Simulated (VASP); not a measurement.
Input:

```
CdTe
1.0
    0.00000     3.20287     3.20287
    3.20287     0.00000     3.20287
    3.20287     3.20287     0.00000
Cd Te
1 1
Direct
  0.00000   0.00000   0.00000
  0.25000   0.25000   0.25000
```

Level of theory: LDA (Ceperley-Alder, Perdew-Zunger), VASP's LDA PAW potentials (set 64) (plane waves; VASP). Settings: 480 eV cut-off, 8×8×8 Γ-centred mesh, Gaussian smearing of 0.050 eV, potentials Cd Te.

Unless said otherwise, spin-orbit coupling is left out, though it shifts the bands of the heavy elements here.

Each row applies one change to this cell, which was relaxed at other settings and keeps the small stress of the first row; at a fixed cut-off the stress holds a Pulay part, so it need not integrate to ΔE exactly. Stress is in GPa, positive when the cell is compressed; gaps are those on the k-mesh, and 0.00 means metallic.

```json
[
 {"change": "none", "ΔE (meV/atom)": "0.0", "σxx": "0.31", "σyy": "0.31", "σzz": "0.31", "largest shear component, with its sign (GPa)": "0.00", "gap (eV)": "0.66"},
 {"change": "isotropic strain of +0.5 %", "ΔE (meV/atom)": "0.0", "σxx": "-0.38", "σyy": "-0.38", "σzz": "-0.38", "largest shear component, with its sign (GPa)": "0.00", "gap (eV)": "0.61"},
 {"change": "isotropic strain of -0.5 %", "ΔE (meV/atom)": "2.2", "σxx": "1.06", "σyy": "1.06", "σzz": "1.06", "largest shear component, with its sign (GPa)": "0.00", "gap (eV)": "0.71"},
 {"change": "isotropic strain of +1.0 %", "ΔE (meV/atom)": "2.1", "σxx": "-1.02", "σyy": "-1.02", "σzz": "-1.02", "largest shear component, with its sign (GPa)": "0.00", "gap (eV)": "0.57"},
 {"change": "isotropic strain of -1.0 %", "ΔE (meV/atom)": "6.7", "σxx": "1.86", "σyy": "1.86", "σzz": "1.86", "largest shear component, with its sign (GPa)": "0.00", "gap (eV)": "0.75"},
 {"change": "isotropic strain of +1.5 %", "ΔE (meV/atom)": "?", "σxx": "?", "σyy": "?", "σzz": "?", "largest shear component, with its sign (GPa)": "?", "gap (eV)": "?"},
 {"change": "isotropic strain of -1.5 %", "ΔE (meV/atom)": "13.6", "σxx": "2.72", "σyy": "2.72", "σzz": "2.72", "largest shear component, with its sign (GPa)": "0.00", "gap (eV)": "0.80"},
 {"change": "isotropic strain of +2.0 %", "ΔE (meV/atom)": "12.0", "σxx": "-2.15", "σyy": "-2.15", "σzz": "-2.15", "largest shear component, with its sign (GPa)": "0.00", "gap (eV)": "0.48"},
 {"change": "isotropic strain of -2.0 %", "ΔE (meV/atom)": "?", "σxx": "?", "σyy": "?", "σzz": "?", "largest shear component, with its sign (GPa)": "?", "gap (eV)": "?"},
 {"change": "isotropic strain of +2.5 %", "ΔE (meV/atom)": "19.7", "σxx": "-2.65", "σyy": "-2.65", "σzz": "-2.65", "largest shear component, with its sign (GPa)": "0.00", "gap (eV)": "0.44"},
 {"change": "isotropic strain of -2.5 %", "ΔE (meV/atom)": "35.4", "σxx": "4.65", "σyy": "4.65", "σzz": "4.65", "largest shear component, with its sign (GPa)": "0.00", "gap (eV)": "0.90"},
 {"change": "isotropic strain of +3.0 %", "ΔE (meV/atom)": "28.9", "σxx": "-3.11", "σyy": "-3.11", "σzz": "-3.11", "largest shear component, with its sign (GPa)": "0.00", "gap (eV)": "0.39"},
 {"change": "isotropic strain of -3.0 %", "ΔE (meV/atom)": "50.6", "σxx": "5.73", "σyy": "5.73", "σzz": "5.73", "largest shear component, with its sign (GPa)": "0.00", "gap (eV)": "0.95"}
]
```

Q: Some entries are withheld; supply them.

A: 
- isotropic strain of +1.5 %, ΔE (meV/atom): 6.2
- isotropic strain of +1.5 %, σxx: -1.60
- isotropic strain of +1.5 %, σyy: -1.60
- isotropic strain of +1.5 %, σzz: -1.60
- isotropic strain of +1.5 %, largest shear component, with its sign (GPa): 0.00
- isotropic strain of +1.5 %, gap (eV): 0.52
- isotropic strain of -2.0 %, ΔE (meV/atom): 23.1
- isotropic strain of -2.0 %, σxx: 3.65
- isotropic strain of -2.0 %, σyy: 3.65
- isotropic strain of -2.0 %, σzz: 3.65
- isotropic strain of -2.0 %, largest shear component, with its sign (GPa): 0.00
- isotropic strain of -2.0 %, gap (eV): 0.85

Failed runs are left out, and for metals the shear rows, which the mesh's noise covers.

The compound is CdTe in the zinc blende structure.
